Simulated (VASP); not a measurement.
```
CELL_PARAMETERS angstrom
     -1.67144     1.67144     4.09091
      1.67144    -1.67144     4.09091
      1.67144     1.67144    -4.09091
ATOMIC_POSITIONS crystal
  Au 0.00211 0.99758 0.01385
  Al 0.32326 0.33289 0.98183
  Al 0.67464 0.66952 0.00432
```

Calculation: PBE GGA, VASP's PBE PAW potentials (set 64) (plane waves; VASP). Settings: 300 eV cut-off, 6×6×7 Γ-centred mesh, Fermi-Dirac smearing of 0.10 eV, potentials Au Al.

At this cut-off the stress carries a Pulay error, which pulls relaxed volumes low. Energy and stress use the plane-wave basis of the starting cell.

**Question.** The ions, cell shape and volume are relaxed. Predict the relaxed structure.

**Answer.** 
```
CELL_PARAMETERS angstrom
     -1.82462     1.81642     3.85632
      1.82026    -1.81674     3.85533
      1.85294     1.84534    -3.85682
ATOMIC_POSITIONS crystal
  Au 0.00052 0.00025 0.00076
  Al 0.33565 0.33617 0.00035
  Al 0.66383 0.66359 0.99889
```
Space group Fmmm (69), at a tolerance of 0.03 Å. The starting lattice is body-centred tetragonal, and the 6×6×7 mesh breaks its fourfold symmetry, so the small orthorhombic distortion may come from the mesh.

**Question.** How do energy and volume change from the first to the last step?

**Answer.** The energy (σ→0) changes by -162.4 meV/atom and the volume by +13.4 %, in 19 ionic steps.

```
step  E(σ→0) (eV)  max force (eV/Å)  pressure (GPa)  volume (Å³)
----  -----------  ----------------  --------------  -----------
1        -10.8099             0.599           14.28        45.72
2        -11.0134             0.218           -5.89        55.29
3        -11.0721             0.279           -0.90        51.75
4        -11.1344             0.186           -1.07        51.66
5        -11.2756             0.384            1.73        51.16
6        -11.2731             0.223            0.02        51.35
7        -11.2819             0.294            0.79        51.26
8        -11.2901             0.049           -0.07        52.11
9        -11.2907             0.091            0.08        51.91
10       -11.2941             0.048           -0.56        52.09
11       -11.2941             0.044           -0.57        52.09
12       -11.2960             0.071            0.44        51.57
13       -11.2960             0.067            0.23        51.66
14       -11.2971             0.007            0.10        51.78
15       -11.2972             0.013            0.04        51.80
16       -11.2972             0.012            0.05        51.80
17       -11.2972             0.007            0.08        51.79
18       -11.2972             0.011            0.06        51.80
19       -11.2972             0.005           -0.05        51.86
```

The structure was generated: Al2Au was put into an ordered model structure, which need not be its known phase. In the starting cell atoms are displaced from their ideal sites. This run relaxes it. The k-mesh is coarse (spacing up to 0.34 per Å, 2π included), so the numbers may not be converged in it. The run is one of a series of settings (EDIFFG = -0.01, IBRION = 2, ISIF = 3, NSW = 50 against the base run), some of them coarse on purpose. The electron count is odd and the run is not spin-polarised, which forces a metal.
